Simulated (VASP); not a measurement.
# CeMgBi2 (alpha-NaFeO2 type (invented)) (R-3m) in VASP: single point with RPBE

Aim: the single point of CeMgBi2 (alpha-NaFeO2 type (invented)) with RPBE.

All numbers are computed with VASP 6.6.1; they aren't measurements. Logs are shortened: lines on timing, memory, paths and dates and some standing lists are left out, and cuts for length are marked.

**1. The cell of the first run**

The structure is trigonal, space group R-3m (No. 166). The conventional cell has a = 4.644 Å, b = 4.644 Å, c = 20.127 Å, α = 90.00°, β = 90.00°, γ = 120.00°. Within 4.1 Å of Mg (site symmetry -3m) lie 6 Bi at 3.13 Å. Ce (site symmetry -3m) has 6 Bi at 3.20 Å and 6 Mg at 4.29 Å within 4.3 Å. Bi (site symmetry 3m) has 3 Mg at 3.13 Å and 3 Ce at 3.20 Å and 3 Bi at 4.19 Å within 4.2 Å.

**2. Single point, RPBE**

The input, INCAR:

```
SYSTEM = CeMgBi2
ALGO = Normal
EDIFF = 1E-6
ENCUT = 520
GGA = RP
ISIF = 2
ISMEAR = 0
LASPH = .True.
LCHARG = .False.
LREAL = .False.
LWAVE = .False.
NBANDS = 30
NELM = 80
PREC = Accurate
SIGMA = 0.01
```

The input, KPOINTS:

```
k-points
0
Gamma
  9 9 9
  0 0 0
```

The input, POSCAR:

```
CeMgBi2
1.0
    2.3217640378      1.3404709357      6.7091025559
   -2.3217640378      1.3404709357      6.7091025559
    0.0000000000     -2.6809423409      6.7091024621
Mg Ce Bi
1 1 2
Direct
    1.0000000000      0.0000000000      0.0000000000
    0.5000000000      0.5000000000      0.5000000000
    0.2533325146      0.2533325146      0.2533325146
    0.7466674854      0.7466674854      0.7466674854
```

Potentials or basis: VASP PAW PBE potentials, release 64 (Mg, Ce, Bi_d).

The run is started by

```sh
cat potpaw_PBE.64/Mg/POTCAR potpaw_PBE.64/Ce/POTCAR potpaw_PBE.64/Bi_d/POTCAR > POTCAR
mpirun -np 1 vasp_std > vasp.out
```

OUTCAR:

```text
SYSTEM = CeMgBi2
   EDIFF = 1E-6
   ENCUT = 520
   GGA = RP
   ISIF = 2
   ISMEAR = 0
   LASPH = .True.
   LREAL = .False.
   NELM = 80
   PREC = Accurate

 ion  position               nearest neighbor table
   1  0.000  0.000  0.000-   4 3.13   3 3.13   4 3.13   4 3.13   3 3.13   3 3.13
   2  0.500  0.500  0.500-   3 3.20   4 3.20   3 3.20   3 3.20   4 3.20   4 3.20
   3  0.253  0.253  0.253-   1 3.13   1 3.13   1 3.13   2 3.20   2 3.20   2 3.20
   4  0.747  0.747  0.747-   1 3.13   1 3.13   1 3.13   2 3.20   2 3.20   2 3.20

  LATTYP: Found a trigonal (rhomboedric) cell.
 ALAT       =     7.2249226766
 COS(alpha) =     0.7934621039

  Lattice vectors:

 A1 = (   2.3217640378,   1.3404709357,   6.7091025559)
 A2 = (  -2.3217640378,   1.3404709357,   6.7091025559)
 A3 = (   0.0000000000,  -2.6809423409,   6.7091024621)

Analysis of symmetry for initial positions (statically):
=====================================================================
 Subroutine PRICEL returns:
 Original cell was already a primitive cell.

 Routine SETGRP: Setting up the symmetry group for a
 trigonal (rhombohedral) supercell.

 Subroutine GETGRP returns: Found 12 space group operations
 (whereof 12 operations were pure point group operations)
 out of a pool of 12 trial point group operations.

The static configuration has the point symmetry D_3d.

Analysis of symmetry for dynamics (positions and initial velocities):
=====================================================================
 Subroutine PRICEL returns:
 Original cell was already a primitive cell.

 Routine SETGRP: Setting up the symmetry group for a
 trigonal (rhombohedral) supercell.

 Subroutine GETGRP returns: Found 12 space group operations
 (whereof 12 operations were pure point group operations)
 out of a pool of 12 trial point group operations.

The dynamic configuration has the point symmetry D_3d.

 Subroutine INISYM returns: Found 12 space group operations
 (whereof 12 operations are pure point group operations),
 and found     1 'primitive' translations

----------------------------------------------------------------------------------------

                                     Primitive cell

  volume of cell :     125.2827

  direct lattice vectors                    reciprocal lattice vectors
     2.321764038  1.340470936  6.709102556     0.215353495  0.124334397  0.049683747
    -2.321764038  1.340470936  6.709102556    -0.215353495  0.124334397  0.049683747
     0.000000000 -2.680942341  6.709102462     0.000000000 -0.248668798  0.049683738

[... 89 lines left out ...]
   EDIFFG = 0.1E-04   stopping-criterion for IOM
   NSW    =      0    number of steps for IOM
   IBRION =     -1    ionic relax: 0-MD 1-quasi-New 2-CG
   NFREE  =      0    steps in history (QN), initial steepest desc. (CG)
   ISIF   =      2    stress and relaxation
   ISYM   =      2    0-nonsym 1-usesym 2-fastsym
   POTIM  = 0.5000    time-step for ionic-motion
   TEBEG  =    0.0;   TEEND  =   0.0 temperature during run
   PSTRESS=    0.0 pullay stress
   NELECT =      44.0000    total number of electrons
   NUPDOWN=      -1.0000    fix difference up-down
   EMIN   =  10.00;   EMAX   =-10.00  energy-range for DOS
   EFERMI =   0.00;   METHOD = LEGACY
   ISMEAR =     0;   SIGMA  =   0.01  broadening in eV -4-tet -1-fermi 0-gaus
   EFERMI_NEDOS =   21; number of points for ismear=-14 and -15
   IALGO  =     38    algorithm
   IMIX   =      4    mixing-type and parameters
     AMIX     =   0.40;   BMIX     =  1.00
     AMIX_MAG =   1.60;   BMIX_MAG =  1.00
  volume/ion in A,a.u.               =      31.32       211.36
  Fermi-wavevector in a.u.,A,eV,Ry     =   1.155035  2.182701 18.151627  1.334107
  Thomas-Fermi vector in A             =   2.291667
   LORBIT       =      0    0 simple, 1 ext, 2 COOP (PROOUT), +10 PAW based schemes
   GGA     = RP    functional components
   LHFCALC =     F    Hartree Fock is set to
   AEXX    =    0.0000 exact exchange contribution
   IVDW    =     0    specifies the selected vdW correction
   LEPSILON=     F    determine dielectric tensor
   LRPA    =     F    only Hartree local field effects (RPA)
 non-spin polarized calculation
 Gauss-broadening in eV      SIGMA  =   0.01
  energy-cutoff  :      520.00
  volume of cell :      125.28
 maximum number of plane-waves:      3397
 NGX is ok and might be reduce to    54
   NGX = 27   NGY = 27   NGZ = 27

 number of electron      44.0000002 magnetization

 Free energy of the ion-electron system (eV)
  ---------------------------------------------------
  ext. energy  EPLUGINS =         0.00000000
  ---------------------------------------------------
  free energy    TOTEN  =       -15.56726867 eV

  energy without entropy =      -15.56726867  energy(sigma->0) =      -15.56726867

 E-fermi :   5.9229     XC(G=0):  -9.4339

 val. band max:        5.8325106845   @ k =   0.2222   0.2222  -0.0000
 cond. band min:       6.0232183058   @ k =   0.4444   0.4444   0.4444
 fundamental gap:      0.1907076213
 Fermi energy:         5.9228967146

 k-point     1 :       0.0000    0.0000    0.0000
  band No.  band energies     occupation
      1     -28.9894      2.00000
      2     -16.1295      2.00000
      3     -16.1295      2.00000
      4     -16.1077      2.00000
      5     -16.1077      2.00000
      6     -16.0716      2.00000
[... 781 lines left out ...]
     29       6.4128      0.00000
     30       6.7976      0.00000

 [... further k-points ...]

------------------------ aborting loop because EDIFF is reached ----------------------------------------

  FORCE on cell =-STRESS in cart. coord.  units (eV):
  Direction    XX          YY          ZZ          XY          YZ          ZX
  --------------------------------------------------------------------------------------
  -------------------------------------------------------------------------------------
  Total        0.9827962      0.9827962      0.9001426      0.0000000      0.0000000      0.0000000
  in kB       12.5684817     12.5684817     11.5114667      0.0000000      0.0000000      0.0000000
  external PRESSURE =      12.2161434 kB  Pullay stress =       0.0000000 kB

 VOLUME and BASIS-vectors are now :
 -----------------------------------------------------------------------------
  energy-cutoff  :      520.00
  volume of cell :      125.28
      direct lattice vectors                 reciprocal lattice vectors
     2.321764038  1.340470936  6.709102556     0.215353495  0.124334397  0.049683747
    -2.321764038  1.340470936  6.709102556    -0.215353495  0.124334397  0.049683747
     0.000000000 -2.680942341  6.709102462     0.000000000 -0.248668798  0.049683738

 POSITION                                       TOTAL-FORCE (eV/Angst)
 -----------------------------------------------------------------------------------
      0.00000      0.00000      0.00000        -0.000000      0.000000     -0.000000
      0.00000     -0.00000     10.06365         0.000000      0.000000     -0.000000
      0.00000     -0.00000      5.09890        -0.000000     -0.000000      0.052566
      0.00000     -0.00000     15.02841        -0.000000      0.000000     -0.052566
 -----------------------------------------------------------------------------------
    total drift:                               -0.000000     -0.000000      0.000000

  FREE ENERGIE OF THE ION-ELECTRON SYSTEM (eV)
  ---------------------------------------------------
  free  energy   TOTEN  =       -15.5672686674 eV

  energy  without entropy=      -15.5672686674  energy(sigma->0) =      -15.56726867
```

OSZICAR:

```text
N       E                     dE             d eps       ncg     rms          rms(c)
DAV:   1     0.464434578151E+03    0.46443E+03   -0.21170E+04  5100   0.169E+03
DAV:   2     0.584775345857E+02   -0.40596E+03   -0.38472E+03  5386   0.401E+02
DAV:   3    -0.119753855551E+02   -0.70453E+02   -0.66765E+02  5968   0.178E+02
DAV:   4    -0.158511126349E+02   -0.38757E+01   -0.37929E+01  7600   0.448E+01
DAV:   5    -0.161013423096E+02   -0.25023E+00   -0.24965E+00  9160   0.833E+00    0.460E+00
DAV:   6    -0.158292285205E+02    0.27211E+00   -0.19526E+00  8062   0.684E+00    0.546E+00
DAV:   7    -0.158938701140E+02   -0.64642E-01   -0.17997E+00  6910   0.772E+00    0.675E+00
DAV:   8    -0.156736462517E+02    0.22022E+00   -0.92121E-01  7160   0.884E+00    0.320E+00
DAV:   9    -0.155682993170E+02    0.10535E+00   -0.13452E-01  7314   0.287E+00    0.644E-01
DAV:  10    -0.155667963680E+02    0.15029E-02   -0.29833E-02  8526   0.776E-01    0.269E-01
DAV:  11    -0.155679326705E+02   -0.11363E-02   -0.28291E-03  8134   0.342E-01    0.342E-01
DAV:  12    -0.155673975896E+02    0.53508E-03   -0.68414E-04  9154   0.195E-01    0.158E-01
DAV:  13    -0.155672723203E+02    0.12527E-03   -0.27545E-04  6916   0.103E-01    0.293E-02
DAV:  14    -0.155672691047E+02    0.32156E-05   -0.28102E-05  7980   0.335E-02    0.674E-03
DAV:  15    -0.155672686674E+02    0.43730E-06   -0.23757E-06  4974   0.802E-03
   1 F= -.15567269E+02 E0= -.15567269E+02  d E =-.153666E-39
```

stdout:

```text
POSCAR found type information on POSCAR MgCeBi
 POSCAR found :  3 types and       4 ions
 scaLAPACK will be used
 -----------------------------------------------------------------------------
|                                                                             |
|                                                                             |
|     You enforced a specific xc type in the INCAR file but a different       |
|     I HOPE YOU KNOW WHAT YOU ARE DOING!                                     |
|                                                                             |
 -----------------------------------------------------------------------------

 LDA part: xc-table for (Slater+PW92), standard interpolation
 POSCAR, INCAR and KPOINTS ok, starting setup
 FFT: planning ... GRIDC
 FFT: planning ... GRID_SOFT
 FFT: planning ... GRID
 WAVECAR not read
 entering main loop
```

Run time: 12 min. Hardware: 1 thread of Intel Xeon Platinum 8259CL at 2.50GHz (Skylake/Cascade Lake), shared host; peak memory 0.66 GiB.

Results:

```yaml
Free_energy: -15.5673 eV
Pressure: 1.2 GPa
Largest_force: 0.053 eV/Å
```

Forces in eV/Å, atoms in the order of the input:
```
Mg   0.000  0.000  0.000
Ce   0.000  0.000  0.000
Bi   0.000  0.000  0.053
Bi   0.000  0.000 -0.053
```

Stress tensor (GPa, compression positive):
```
1.26 0.00 0.00
0.00 1.26 0.00
0.00 0.00 1.15
```

Levels at points of the mesh, in eV from the Fermi level:
```csv
k point,band 19,band 20,band 21,band 22,band 23,band 24,band 25,band 26
"(0.00, 0.00, 0.00)",-1.60,-0.36,-0.36,-0.17,0.13,0.21,0.21,0.37
```

Caveat: the PAW data sets were made with another functional, which shifts forces and pressure a little; spin-orbit coupling is left out, which moves the levels of the heavy elements; semilocal functionals describe open f shells poorly, which spoils levels, moments and volumes.
